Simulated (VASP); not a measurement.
# A VASP study of Gd (Gadolinium) (LDA + U): structure first, properties next, part 7 of 12

What structure does Gd (Gadolinium) take at this level, and what are its properties? The start is a cell from a database of measured crystal structures.

VASP 6.6.1, plane waves and PAW; the level of theory is named at each step.

Still holding for the runs below: The magnetic order is the lowest of the few collinear ones that converged above; longer or canted patterns were not tried. The k-mesh is coarse for a metal.

So far, moment of the cell, from the last line of the log (μB): step 2 (magnetic order: ferromagnetic) 15.5; step 8 (full relaxation (LDA + U)) 15.4. The relaxed cell has a = 3.509, c = 5.611 Å (conventional setting).

## Step 9: Second relaxation

Level of this step: LDA, DFT+U (Gd f 5 eV), spin-polarised from a ferromagnetic start; plane waves and PAW (Gd) (VASP).

The basis stayed that of the start cell while the cell moved. A rerun from the cell reached resets it; the error of the finite cutoff stays.

The input, INCAR:

```
SYSTEM = Gd
PREC = Accurate
ENCUT = 450
EDIFF = 1E-06
NELM = 150
ISMEAR = 1
SIGMA = 0.2
LREAL = .FALSE.
ALGO = Normal
GGA = CA
NBANDS = 34
ISPIN = 2
MAGMOM = 7.12 7.12
LDAU = .TRUE.
LDAUTYPE = 2
LDAUL = 3
LDAUU = 5
LDAUJ = 0
LDAUPRINT = 1
LASPH = .TRUE.
LMAXMIX = 6
AMIX = 0.2
BMIX = 1E-04
AMIX_MAG = 0.8
BMIX_MAG = 1E-04
LORBIT = 11
LWAVE = .FALSE.
LCHARG = .FALSE.
KPAR = 4
IBRION = 2
NSW = 60
ISIF = 3
EDIFFG = -0.01
```

The input, POSCAR:

```
Gd
1.0
    3.5091464790      0.0000000000      0.0000000000
   -1.7545732395      3.0390099964      0.0000000000
    0.0000000000      0.0000000000      5.6111216508
Gd
2
Direct
    0.3333333333      0.6666666667      0.2500000000
    0.6666666667      0.3333333333      0.7500000000
```

The input, KPOINTS:

```
Automatic mesh
0
Gamma
7 7 4
0 0 0
```

PAW data sets: Gd (PBE family, release 64).

Run with:

```
$ mpirun -np 4 vasp_std
```

The log of the run:

```text
[... set-up lines as in an earlier step ...]
 entering main loop
       N       E                     dE             d eps       ncg     rms          rms(c)
DAV:   1     0.249488270252E+03    0.24949E+03   -0.10698E+04  4752   0.469E+03
DAV:   2     0.387338639925E+02   -0.21075E+03   -0.18066E+03  4704   0.435E+02
DAV:   3    -0.565629362404E+01   -0.44390E+02   -0.42798E+02  5366   0.146E+02
DAV:   4    -0.128645495732E+02   -0.72083E+01   -0.71574E+01  6306   0.481E+01
DAV:   5    -0.136366130964E+02   -0.77206E+00   -0.76987E+00  6238   0.164E+01    0.545E+01
DAV:   6    -0.219812016814E+02   -0.83446E+01   -0.89543E+00  5136   0.969E+01    0.369E+01
DAV:   7    -0.226792385676E+02   -0.69804E+00   -0.19457E+00  5814   0.177E+01    0.437E+01
DAV:   8    -0.227024157726E+02   -0.23177E-01   -0.23193E-01  5838   0.234E+00    0.538E+01
DAV:   9    -0.227073144482E+02   -0.48987E-02   -0.56831E-02  5376   0.256E+00    0.326E+01
DAV:  10    -0.227134823697E+02   -0.61679E-02   -0.39238E-02  5446   0.151E+00    0.410E+00
DAV:  11    -0.227137796162E+02   -0.29725E-03   -0.33189E-03  5410   0.501E-01    0.214E+00
DAV:  12    -0.227129749174E+02    0.80470E-03   -0.12718E-03  5330   0.459E-01    0.149E+00
DAV:  13    -0.227125940936E+02    0.38082E-03   -0.11825E-03  5860   0.297E-01    0.116E+00
DAV:  14    -0.227125711117E+02    0.22982E-04   -0.33395E-04  6044   0.948E-02    0.226E-01
DAV:  15    -0.227125484286E+02    0.22683E-04   -0.11111E-04  4876   0.151E-01    0.552E-02
DAV:  16    -0.227125492307E+02   -0.80215E-06   -0.18118E-05  6126   0.256E-02    0.129E-01
DAV:  17    -0.227125490733E+02    0.15740E-06   -0.77535E-07  2442   0.148E-02
   1 F= -.22712549E+02 E0= -.22712279E+02  d E =-.227125E+02  mag=    15.3559
 curvature:   0.00 expect dE= 0.000E+00 dE for cont linesearch  0.000E+00
 trial: gam= 0.00000 g(F)=  0.330E-46 g(S)=  0.606E-03 ort = 0.000E+00 (trialstep = 0.100E+01)
 search vector abs. value=  0.606E-03
 bond charge predicted
       N       E                     dE             d eps       ncg     rms          rms(c)
DAV:   1    -0.227412707576E+02   -0.28722E-01   -0.29056E-01  5478   0.788E+00    0.990E+00
DAV:   2    -0.227232391588E+02    0.18032E-01   -0.45410E-02  4840   0.278E+00    0.408E+00
DAV:   3    -0.227145673736E+02    0.86718E-02   -0.18372E-02  5190   0.201E+00    0.227E+00
DAV:   4    -0.227131675618E+02    0.13998E-02   -0.70830E-03  6306   0.876E-01    0.181E+00
DAV:   5    -0.227133223445E+02   -0.15478E-03   -0.68083E-04  5788   0.183E-01    0.114E+00
DAV:   6    -0.227130089644E+02    0.31338E-03   -0.25817E-04  6420   0.170E-01    0.859E-01
DAV:   7    -0.227128113484E+02    0.19762E-03   -0.40586E-04  6318   0.174E-01    0.591E-01
DAV:   8    -0.227127301366E+02    0.81212E-04   -0.72442E-04  6400   0.231E-01    0.288E-01
DAV:   9    -0.227127332155E+02   -0.30789E-05   -0.10792E-04  5892   0.805E-02    0.742E-02
DAV:  10    -0.227127331966E+02    0.18937E-07   -0.13513E-05  5576   0.407E-02    0.126E-01
DAV:  11    -0.227127336325E+02   -0.43588E-06   -0.12543E-06  3486   0.975E-03
   2 F= -.22712734E+02 E0= -.22712526E+02  d E =-.184559E-03  mag=    15.3477
[...]
3 F= -.22712755E+02 E0= -.22712528E+02  d E =-.206378E-03  mag=    15.3499
[...]
4 F= -.22712759E+02 E0= -.22712535E+02  d E =-.210038E-03  mag=    15.3495
 curvature:  -0.16 expect dE=-0.113E-03 dE for cont linesearch -0.113E-03
 ZBRENT: interpolating
 opt :   0.8989  next Energy=   -22.712757 (dE=-0.208E-03)
 bond charge predicted
       N       E                     dE             d eps       ncg     rms          rms(c)
DAV:   1    -0.227133779191E+02   -0.61926E-03   -0.57308E-03  5478   0.111E+00    0.143E+00
DAV:   2    -0.227129805065E+02    0.39741E-03   -0.92062E-04  4924   0.402E-01    0.562E-01
DAV:   3    -0.227127930030E+02    0.18750E-03   -0.36948E-04  5050   0.284E-01    0.329E-01
DAV:   4    -0.227127623213E+02    0.30682E-04   -0.14527E-04  6210   0.120E-01    0.308E-01
DAV:   5    -0.227127664051E+02   -0.40838E-05   -0.13449E-05  5516   0.275E-02    0.205E-01
DAV:   6    -0.227127579581E+02    0.84470E-05   -0.48603E-06  3920   0.265E-02    0.127E-01
DAV:   7    -0.227127506269E+02    0.73312E-05   -0.20979E-05  5694   0.420E-02    0.135E-01
DAV:   8    -0.227127497866E+02    0.84026E-06   -0.11993E-05  5050   0.263E-02    0.840E-02
DAV:   9    -0.227127494515E+02    0.33508E-06   -0.40964E-06  2968   0.205E-02
   5 F= -.22712749E+02 E0= -.22712535E+02  d E =-.200378E-03  mag=    15.3484
 curvature:  -0.03 expect dE=-0.217E-07 dE for cont linesearch -0.790E-09
 trial: gam=-0.00520 g(F)=  0.106E-46 g(S)=  0.658E-06 ort = 0.381E-05 (trialstep = 0.980E+00)
 search vector abs. value=  0.635E-06
 reached required accuracy - stopping structural energy minimisation
```

Run time: 34 s. Hardware: 4 MPI ranks of Intel Xeon 6975P-C (Granite Rapids), shared host; peak memory 0.81 GiB; 2.2 min of CPU time.

Parts of OUTCAR (step 9):

```text
   ENCUT  =  450.0 eV  33.07 Ry    5.75 a.u.   6.07  6.07  9.71*2*pi/ulx,y,z

   NELECT =      36.0000    total number of electrons

atom =   1  type =  1  l = 3

 onsite density matrix

spin component  1

  0.9899  0.0000 -0.0000 -0.0000 -0.0000 -0.0000  0.0000
  0.0000  0.9892 -0.0000 -0.0000 -0.0000 -0.0000 -0.0000
 -0.0000 -0.0000  0.9886 -0.0000 -0.0000  0.0000  0.0000
 -0.0000 -0.0000 -0.0000  0.9897  0.0000 -0.0000  0.0000
 -0.0000 -0.0000 -0.0000  0.0000  0.9886  0.0000 -0.0000
 -0.0000 -0.0000  0.0000 -0.0000  0.0000  0.9892 -0.0000
  0.0000 -0.0000  0.0000  0.0000 -0.0000 -0.0000  0.9886

spin component  2

  0.0021 -0.0000 -0.0000 -0.0000  0.0000  0.0000  0.0000
 -0.0000  0.0018  0.0000 -0.0000  0.0000 -0.0000  0.0000
 -0.0000  0.0000  0.0010  0.0000 -0.0000 -0.0000  0.0000
 -0.0000 -0.0000  0.0000  0.0016 -0.0000 -0.0000 -0.0000
  0.0000  0.0000 -0.0000 -0.0000  0.0010  0.0000 -0.0000
  0.0000 -0.0000 -0.0000 -0.0000  0.0000  0.0018  0.0000
  0.0000  0.0000  0.0000 -0.0000 -0.0000  0.0000  0.0009

 occupancies and eigenvectors

  o =  0.0009  v =  0.0000  0.0000  0.0000  0.0000  0.0000  0.0000  0.0000 -0.0000 -0.0000 -0.0000  0.0000 -0.0000  0.0000 -1.0000      0.0000  0.0000  0.0000  0.0000  0.0000  0.0000  0.0000  0.0000  0.0000  0.0000  0.0000  0.0000  0.0000  0.0000
  o =  0.0010  v =  0.0000  0.0000  0.0000  0.0000  0.0000  0.0000  0.0000  0.0000 -0.0000  1.0000 -0.0000  0.0000  0.0000 -0.0000      0.0000  0.0000  0.0000  0.0000  0.0000  0.0000  0.0000  0.0000  0.0000  0.0000  0.0000  0.0000  0.0000  0.0000
  o =  0.0010  v =  0.0000  0.0000  0.0000  0.0000  0.0000  0.0000  0.0000  0.0000  0.0000  0.0000 -0.0000 -1.0000 -0.0000  0.0000      0.0000  0.0000  0.0000  0.0000  0.0000  0.0000  0.0000  0.0000  0.0000  0.0000  0.0000  0.0000  0.0000  0.0000
  o =  0.0016  v =  0.0000  0.0000  0.0000  0.0000  0.0000  0.0000  0.0000  0.0000 -0.0000 -0.0000  1.0000 -0.0000  0.0000  0.0000      0.0000  0.0000  0.0000  0.0000  0.0000  0.0000  0.0000  0.0000  0.0000  0.0000  0.0000  0.0000  0.0000  0.0000
  o =  0.0018  v =  0.0000  0.0000  0.0000  0.0000  0.0000  0.0000  0.0000 -0.0000  0.0001 -0.0000 -0.0000 -0.0000  1.0000 -0.0000      0.0000  0.0000  0.0000  0.0000  0.0000  0.0000  0.0000  0.0000  0.0000  0.0000  0.0000  0.0000  0.0000  0.0000
  o =  0.0018  v =  0.0000  0.0000  0.0000  0.0000  0.0000  0.0000  0.0000 -0.0000 -1.0000 -0.0000 -0.0000 -0.0000  0.0001  0.0000      0.0000  0.0000  0.0000  0.0000  0.0000  0.0000  0.0000  0.0000  0.0000  0.0000  0.0000  0.0000  0.0000  0.0000
  o =  0.0021  v =  0.0000  0.0000  0.0000  0.0000  0.0000  0.0000  0.0000  1.0000 -0.0000 -0.0000 -0.0000  0.0000  0.0000 -0.0000      0.0000  0.0000  0.0000  0.0000  0.0000  0.0000  0.0000  0.0000  0.0000  0.0000  0.0000  0.0000  0.0000  0.0000
  o =  0.9886  v = -0.0000 -0.0000 -0.0000 -0.0000  0.0000  0.0000  1.0000  0.0000  0.0000  0.0000  0.0000  0.0000  0.0000  0.0000      0.0000  0.0000  0.0000  0.0000  0.0000  0.0000  0.0000  0.0000  0.0000  0.0000  0.0000  0.0000  0.0000  0.0000
  o =  0.9886  v = -0.0000  0.0000 -1.0000 -0.0000 -0.0000  0.0000 -0.0000  0.0000  0.0000  0.0000  0.0000  0.0000  0.0000  0.0000      0.0000  0.0000  0.0000  0.0000  0.0000  0.0000  0.0000  0.0000  0.0000  0.0000  0.0000  0.0000  0.0000  0.0000
  o =  0.9886  v =  0.0000 -0.0000  0.0000 -0.0000 -1.0000  0.0000  0.0000  0.0000  0.0000  0.0000  0.0000  0.0000  0.0000  0.0000      0.0000  0.0000  0.0000  0.0000  0.0000  0.0000  0.0000  0.0000  0.0000  0.0000  0.0000  0.0000  0.0000  0.0000
  o =  0.9892  v = -0.0000 -0.1634 -0.0000 -0.0000 -0.0000 -0.9866  0.0000  0.0000  0.0000  0.0000  0.0000  0.0000  0.0000  0.0000      0.0000  0.0000  0.0000  0.0000  0.0000  0.0000  0.0000  0.0000  0.0000  0.0000  0.0000  0.0000  0.0000  0.0000
[...]
o =  0.0018  v =  0.0000  0.0000  0.0000  0.0000  0.0000  0.0000  0.0000  0.0000  1.0000 -0.0000 -0.0000  0.0000  0.0031  0.0000      0.0000  0.0000  0.0000  0.0000  0.0000  0.0000  0.0000  0.0000  0.0000  0.0000  0.0000  0.0000  0.0000  0.0000
  o =  0.0018  v =  0.0000  0.0000  0.0000  0.0000  0.0000  0.0000  0.0000  0.0000 -0.0031  0.0000 -0.0000 -0.0000  1.0000  0.0000      0.0000  0.0000  0.0000  0.0000  0.0000  0.0000  0.0000  0.0000  0.0000  0.0000  0.0000  0.0000  0.0000  0.0000
  o =  0.0021  v =  0.0000  0.0000  0.0000  0.0000  0.0000  0.0000  0.0000  1.0000 -0.0000 -0.0000 -0.0000  0.0000 -0.0000 -0.0000      0.0000  0.0000  0.0000  0.0000  0.0000  0.0000  0.0000  0.0000  0.0000  0.0000  0.0000  0.0000  0.0000  0.0000
  o =  0.9886  v = -0.0000  0.0000  0.0000  0.0000  0.0000  0.0000  1.0000  0.0000  0.0000  0.0000  0.0000  0.0000  0.0000  0.0000      0.0000  0.0000  0.0000  0.0000  0.0000  0.0000  0.0000  0.0000  0.0000  0.0000  0.0000  0.0000  0.0000  0.0000
  o =  0.9886  v = -0.0000 -0.0000 -1.0000 -0.0000 -0.0000  0.0000  0.0000  0.0000  0.0000  0.0000  0.0000  0.0000  0.0000  0.0000      0.0000  0.0000  0.0000  0.0000  0.0000  0.0000  0.0000  0.0000  0.0000  0.0000  0.0000  0.0000  0.0000  0.0000
  o =  0.9886  v =  0.0000  0.0000  0.0000  0.0000 -1.0000  0.0000  0.0000  0.0000  0.0000  0.0000  0.0000  0.0000  0.0000  0.0000      0.0000  0.0000  0.0000  0.0000  0.0000  0.0000  0.0000  0.0000  0.0000  0.0000  0.0000  0.0000  0.0000  0.0000
  o =  0.9892  v =  0.0000  0.2383 -0.0000  0.0000  0.0000  0.9712 -0.0000  0.0000  0.0000  0.0000  0.0000  0.0000  0.0000  0.0000      0.0000  0.0000  0.0000  0.0000  0.0000  0.0000  0.0000  0.0000  0.0000  0.0000  0.0000  0.0000  0.0000  0.0000
  o =  0.9892  v = -0.0000  0.9712 -0.0000 -0.0000  0.0000 -0.2383 -0.0000  0.0000  0.0000  0.0000  0.0000  0.0000  0.0000  0.0000      0.0000  0.0000  0.0000  0.0000  0.0000  0.0000  0.0000  0.0000  0.0000  0.0000  0.0000  0.0000  0.0000  0.0000
  o =  0.9897  v =  0.0000  0.0000  0.0000 -1.0000 -0.0000  0.0000  0.0000  0.0000  0.0000  0.0000  0.0000  0.0000  0.0000  0.0000      0.0000  0.0000  0.0000  0.0000  0.0000  0.0000  0.0000  0.0000  0.0000  0.0000  0.0000  0.0000  0.0000  0.0000
  o =  0.9899  v =  1.0000  0.0000 -0.0000  0.0000 -0.0000 -0.0000  0.0000  0.0000  0.0000  0.0000  0.0000  0.0000  0.0000  0.0000      0.0000  0.0000  0.0000  0.0000  0.0000  0.0000  0.0000  0.0000  0.0000  0.0000  0.0000  0.0000  0.0000  0.0000

 E-fermi :   3.2614

 spin component 1
 k-point     1 :       0.0000    0.0000    0.0000
  band No.  band energies     occupation
    ...
     20      -3.9452      1.00000
     21      -3.9166      1.00000
     22      -3.9110      1.00000
     23      -1.9149      1.00000
     24       0.5964      1.00000
     25       4.5493     -0.00000
     26       4.5493     -0.00000
     27       4.7079     -0.00000
     28       4.7928     -0.00000
     29       5.2567     -0.00000
    ...

 k-point     2 :       0.1429    0.0000    0.0000
  band No.  band energies     occupation
    ...
     20      -3.9547      1.00000
     21      -3.9354      1.00000
     22      -3.9246      1.00000
     23      -1.3826      1.00000
     24       1.0987      1.00000
     25       3.7099     -0.00338
     26       3.9389     -0.00001
     27       4.7551     -0.00000
     28       5.0821     -0.00000
     29       5.3898     -0.00000
    ...

  Total        0.0020360      0.0020360     -0.0043590     -0.0000000      0.0000000     -0.0000000
  in kB        0.0548344      0.0548344     -0.1173996     -0.0000000      0.0000000     -0.0000000
  external PRESSURE =      -0.0025769 kB  Pullay stress =       0.0000000 kB

 POSITION                                       TOTAL-FORCE (eV/Angst)
 -----------------------------------------------------------------------------------
     -0.00000      2.02249      1.39941         0.000000      0.000000      0.000000
      1.75153      1.01125      4.19822        -0.000000     -0.000000      0.000000
 -----------------------------------------------------------------------------------
    total drift:                               -0.000000      0.000000     -0.000000

  FREE ENERGIE OF THE ION-ELECTRON SYSTEM (eV)
  ---------------------------------------------------
  free  energy   TOTEN  =       -22.7127494515 eV

  energy  without entropy=      -22.7121068391  energy(sigma->0) =      -22.71253525

 magnetization (x)
# of ion       s       p       d       f       tot
--------------------------------------------------
    1        0.006  -0.033   0.233   6.908   7.115
    2        0.006  -0.033   0.233   6.908   7.115
--------------------------------------------------
tot          0.012  -0.065   0.466  13.817  14.229

[... 4 parts as in an earlier step ...]

[... 18 further parts left out ...]
```

CONTCAR:

```
Gd
   1.00000000000000
     3.5030593685799616    0.0000000000000000    0.0000000000000000
    -1.7515296842899808    3.0337384041406819   -0.0000000000000000
     0.0000000000000000    0.0000000000000000    5.5976249189692791
  Gd
     2
Direct
     0.3333333332999970    0.6666666667000030    0.2500000000000000
     0.6666666667000030    0.3333333332999970    0.7500000000000000
```

Relaxation path:

| step | energy less that of the first step (eV) | largest force (eV/Å) | pressure (GPa) | volume (Å³) |
| --- | --- | --- | --- | --- |
| 1 | 0.0000 | 0.0000 | -0.24 | 59.84 |
| 2 | -0.0002 | 0.0000 | 0.19 | 59.45 |
| 3 | -0.0002 | 0.0000 | -0.04 | 59.57 |
| 4 | -0.0002 | 0.0000 | -0.27 | 59.54 |
| 5 | -0.0002 | 0.0000 | 0.00 | 59.49 |

| conventional cell, symmetrised | before | after | change |
| --- | --- | --- | --- |
| a (Å) | 3.509 | 3.503 | -0.2 % |
| b (Å) | 3.509 | 3.503 | -0.2 % |
| c (Å) | 5.611 | 5.598 | -0.2 % |
| volume (Å³/atom) | 29.92 | 29.74 | -0.6 % |

The relaxed structure:

```xyz
2
Lattice="3.5031 0.0000 0.0000 -1.7515 3.0337 0.0000 0.0000 0.0000 5.5976" Properties=species:S:1:pos:R:3 pbc="T T T"
Gd    0.0000    2.0225    1.3994
Gd    1.7515    1.0112    4.1982
```

Numbers from this step:

```yaml
free_energy_toten: -22.71 eV
energy_at_zero_smearing: -22.71 eV
fermi_energy: 3.261 eV
pressure: -2.58e-4 GPa
moment_of_the_cell_from_the_last_line_of_the_log: 15.35 μB
scf_cycles_over_all_ionic_steps: 51
```

It ends with forces that vanish by symmetry and a pressure of 0.00 GPa.

[end of part 7 of 12]

[Lines on the potential files, build, host, timing and source positions are cut from VASP's logs without a mark.]

[Logs are printed without paths, hosts, clocks, repeated set-up lines and the standing remarks that a program may print on its own settings, such as how far it seeks lower states.]

[Hosts, paths, dates, database ids (printed as entryN), source tags and the programs' standing remarks are cut or masked in the printed files.]

[A measured line is paired with the nearest computed mode of its activity, which favours agreement.]

[In band tables of VASP the shares of atoms and orbitals are scaled to a sum of 1 inside the atoms' spheres.]
